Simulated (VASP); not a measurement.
# H2C3F4 in VASP: a series of runs, part 2 of 2

VASP 6.6.1. Earlier steps stand in the parts before.

## (4) Single point, PBE+D3(BJ)

INCAR

```
SYSTEM = H2C3F4
PREC = Accurate
ENCUT = 520
EDIFF = 1E-6
ISMEAR = -1
SIGMA = 0.05
LREAL = Auto
LASPH = .True.
NELM = 60
ALGO = Fast
ISIF = 2
LWAVE = .False.
LCHARG = .False.
GGA = PE
IVDW = 12
NBANDS = 108
```

KPOINTS

```
Automatic mesh
0
Gamma
  1 1 1
  0 0 0
```

POSCAR

```
H2C3F4
1.0
    8.0166320000      0.0000000000      0.0000000000
    0.0000000000      8.0166320000      0.0000000000
    0.0000000000      0.0000000000      8.0166320000
C H F
12 8 16
Direct
    0.8362364644      0.2293107629      0.4396359968
    0.8486356864      0.3571824178      0.5238109969
    0.2229614631      0.8849227456      0.7861281396
    0.3387582217      0.9632224605      0.8410265059
    0.8045897579      0.7899452039      0.1863376041
    0.7542568999      0.6872711633      0.0910606848
    0.5609462927      0.3041551614      0.0407527750
    0.5750170396      0.2557682578     -0.1034599069
    0.3320222258      0.2080674278      0.4508002862
    0.5676074441      0.6878075481      0.5716240935
    0.0071102179      0.2128325212      0.9815842863
    0.2121963438      0.6768303697      0.1675391860
    0.9123157955      0.4600934657      0.5741438549
    0.7955585338      0.1278591808      0.3579682839
    0.4536069511      1.0109108164      0.8869684925
    0.1155971735      0.8390181812      0.7299698926
    0.6899780357      0.6047302658      0.0105655343
    0.8619704634      0.8600494572      0.2814398865
    0.6190879162      0.2242213438     -0.2193190357
    0.5474743009      0.3655774645      0.1580214734
    0.4677525425      0.1276720698      0.4796153796
    0.2672443989      0.1798760377      0.3057393679
    0.2268907940      0.1751982628      0.5694411319
    0.3466044094      0.3824798244      0.4592327551
    0.6489757794      0.5888632533      0.4696735487
    0.5213037096      0.6138862305      0.7230842079
    0.6835414174      0.8018205151      0.6388717856
    0.4392991970      0.7534460856      0.5010333517
   -0.0524285011      0.3383341034      1.0659339234
   -0.0313972252      0.0662497667      1.0523995613
   -0.0432101661      0.2188200731      0.8233133316
    0.1764456695      0.2355727443      0.9778670145
    0.2140300316      0.8433217341      0.2116724330
    0.1416679723      0.5959235749      0.2866914684
    0.1406700470      0.6341565885      0.0297381743
    0.3808457217      0.6442605822      0.1612273084
```

Potentials or basis: VASP PAW PBE potentials, release 64 (C, H, F).

Launch:

```bash
cat potpaw_PBE.64/C/POTCAR potpaw_PBE.64/H/POTCAR potpaw_PBE.64/F/POTCAR > POTCAR
mpirun -np 1 vasp_gam > vasp.out
```

OUTCAR:

```text
SYSTEM = H2C3F4
   PREC = Accurate
   ENCUT = 520
   EDIFF = 1E-6
   ISMEAR = -1
   LREAL = Auto
   LASPH = .True.
   NELM = 60
   ISIF = 2
   GGA = PE
   IVDW = 12
 IVDW          = 12

 ion  position               nearest neighbor table
   1  0.836  0.229  0.440-  14 1.09   2 1.23
   2  0.849  0.357  0.524-  13 1.05   1 1.23
   3  0.223  0.885  0.786-  16 1.04   4 1.20
   4  0.339  0.963  0.841-  15 1.06   3 1.20
   5  0.805  0.790  0.186-  18 1.05   6 1.19
   6  0.754  0.687  0.091-  17 1.06   5 1.19
   7  0.561  0.304  0.041-  20 1.07   8 1.22
   8  0.575  0.256  0.897-  19 1.03   7 1.22
   9  0.332  0.208  0.451-  21 1.29  22 1.29  23 1.30  24 1.40
  10  0.568  0.688  0.572-  28 1.29  25 1.31  26 1.40  27 1.41
  11  0.007  0.213  0.982-  29 1.30  31 1.33  30 1.34  32 1.37
  12  0.212  0.677  0.168-  34 1.29  35 1.29  36 1.38  33 1.38
  13  0.912  0.460  0.574-   2 1.05
  14  0.796  0.128  0.358-   1 1.09
  15  0.454  0.011  0.887-   4 1.06
  16  0.116  0.839  0.730-   3 1.04
  17  0.690  0.605  0.011-   6 1.06
[... 17 lines left out ...]
  35  0.141  0.634  0.030-  12 1.29
  36  0.381  0.644  0.161-  12 1.38

[... 234 lines left out ...]
 Fermi energy:        -1.4109237850

 k-point     1 :       0.0000    0.0000    0.0000
  band No.  band energies     occupation
      1     -31.0759      2.00000
      2     -30.7236      2.00000
      3     -30.6450      2.00000
      4     -30.3981      2.00000
      5     -28.4928      2.00000
      6     -28.3971      2.00000
[... 88 lines left out ...]
     95       4.8766      0.00000
     96       5.2465      0.00000
 [bands above 96 left out]

------------------------ aborting loop because EDIFF is reached ----------------------------------------

 Edisp (eV)   -1.55050

 E8    (eV) :    -0.3717

  FORCE on cell =-STRESS in cart. coord.  units (eV):
  Direction    XX          YY          ZZ          XY          YZ          ZX
  --------------------------------------------------------------------------------------
  -------------------------------------------------------------------------------------
  Total      11.16371     7.38736     9.98231    -0.88353    -1.72200    -0.39223
  in kB      34.71710    22.97332    31.04316    -2.74760    -5.35512    -1.21977
  external pressure =       29.58 kB  Pullay stress =        0.00 kB

 VOLUME and BASIS-vectors are now :
 -----------------------------------------------------------------------------
  energy-cutoff  :      520.00
  volume of cell :      515.20
      direct lattice vectors                 reciprocal lattice vectors
     8.016632000  0.000000000  0.000000000     0.124740664  0.000000000  0.000000000
     0.000000000  8.016632000  0.000000000     0.000000000  0.124740664  0.000000000
     0.000000000  0.000000000  8.016632000     0.000000000  0.000000000  0.124740664

 POSITION                                       TOTAL-FORCE (eV/Angst)
 -----------------------------------------------------------------------------------
      6.70380      1.83830      3.52440        -0.628411      0.947755      0.401731
      6.80320      2.86340      4.19920         0.560415     -2.511681     -1.669856
      1.78740      7.09410      6.30210         0.621170      0.619334      0.242791
      2.71570      7.72180      6.74220         0.252877     -0.790467     -0.014542
      6.45010      6.33270      1.49380         0.399762      0.335575      0.752454
      6.04660      5.50960      0.73000        -0.671000     -0.430296     -0.678645
[... 28 lines left out ...]
      1.12770      5.08380      0.23840        -0.471264      0.421446     -1.808936
      3.05310      5.16480      1.29250        -0.407430     -0.733025     -0.311591
 -----------------------------------------------------------------------------------
    total drift:                                0.018294      0.013642      0.033867

  FREE ENERGIE OF THE ION-ELECTRON SYSTEM (eV)
  ---------------------------------------------------
  free  energy   TOTEN  =      -193.4353682502 eV

  energy  without entropy=     -193.4353682501  energy(sigma->0) =     -193.43536825
```

OSZICAR:

```text
N       E                     dE             d eps       ncg     rms          rms(c)
DAV:   1     0.161478175199E+04    0.16148E+04   -0.99870E+04   224   0.149E+03
DAV:   2    -0.678618310543E+02   -0.16826E+04   -0.16217E+04   276   0.369E+02
DAV:   3    -0.209787015173E+03   -0.14193E+03   -0.14090E+03   248   0.116E+02
DAV:   4    -0.212493675124E+03   -0.27067E+01   -0.27003E+01   240   0.178E+01
DAV:   5    -0.212561197908E+03   -0.67523E-01   -0.67467E-01   264   0.262E+00    0.268E+01
RMM:   6    -0.193912284373E+03    0.18649E+02   -0.43618E+01   239   0.183E+01    0.125E+01
RMM:   7    -0.192128359755E+03    0.17839E+01   -0.16125E+01   250   0.959E+00    0.620E+00
RMM:   8    -0.191886075513E+03    0.24228E+00   -0.12817E+00   264   0.367E+00    0.199E+00
RMM:   9    -0.191887720448E+03   -0.16449E-02   -0.36591E-01   265   0.166E+00    0.685E-01
RMM:  10    -0.191886252226E+03    0.14682E-02   -0.11341E-01   272   0.888E-01    0.328E-01
RMM:  11    -0.191886421067E+03   -0.16884E-03   -0.34934E-02   268   0.548E-01    0.239E-01
RMM:  12    -0.191885336370E+03    0.10847E-02   -0.75165E-03   273   0.271E-01    0.124E-01
RMM:  13    -0.191884936674E+03    0.39970E-03   -0.46778E-03   264   0.184E-01    0.735E-02
RMM:  14    -0.191884907431E+03    0.29243E-04   -0.10383E-03   299   0.777E-02    0.373E-02
RMM:  15    -0.191884871285E+03    0.36146E-04   -0.20916E-04   265   0.382E-02    0.111E-02
RMM:  16    -0.191884866920E+03    0.43650E-05   -0.58369E-05   282   0.191E-02    0.730E-03
RMM:  17    -0.191884866198E+03    0.72154E-06   -0.12426E-05   256   0.899E-03    0.394E-03
RMM:  18    -0.191884866233E+03   -0.34577E-07   -0.41728E-06   213   0.567E-03
   1 F= -.19343537E+03 E0= -.19343537E+03  d E =-.474036E-10
```

Run time: 50 s. Hardware: 1 thread of Intel Xeon 6975P-C (Granite Rapids), shared host; peak memory 0.45 GiB.

What came out:

* Free energy: -193.4354 eV
* Pressure: 3.0 GPa
* Largest force: 4.421 eV/Å
* Band gap on the k mesh: 5.54 eV, direct
* Dispersion energy per atom: -0.043 eV

Forces in eV/Å, atoms in the order of the input:
```
C   -0.628  0.948  0.402
C    0.560 -2.512 -1.670
C    0.621  0.619  0.243
C    0.253 -0.790 -0.015
C    0.400  0.336  0.752
C   -0.671 -0.430 -0.679
C    0.133 -0.325 -1.737
C   -0.168  1.326  3.429
C   -1.522  3.209  0.904
C    1.758  0.202  4.051
C    2.094 -0.183 -0.674
C    2.827  1.806  0.763
H    0.056  0.721  0.625
H    0.269  0.524  0.556
H    0.080  0.211  0.271
H   -1.079 -0.599 -0.451
H   -0.073 -0.358 -0.454
H    0.265  0.498  0.355
H    0.405 -0.615 -1.939
H   -0.150 -0.135  0.250
F    2.385 -0.708 -0.246
F   -0.376 -1.038 -2.083
F   -1.735 -0.888  1.473
F    1.214 -0.489 -0.116
F   -0.248 -0.334 -0.262
F   -0.336 -0.716 -1.595
F   -0.553  0.309 -1.552
F   -0.878  0.878 -0.675
F   -1.145  0.986  0.994
F   -0.042  0.193 -0.116
F   -0.574 -0.348 -0.323
F   -0.287 -0.373  0.258
F   -1.027 -0.239 -0.834
F   -0.947 -1.371  2.216
F   -0.471  0.421 -1.809
F   -0.407 -0.733 -0.312
```

Caveat: the standard files for N, O and F lose accuracy on very short bonds. Expect the measured gap to be larger: semilocal functionals such as PBE lack the derivative discontinuity.
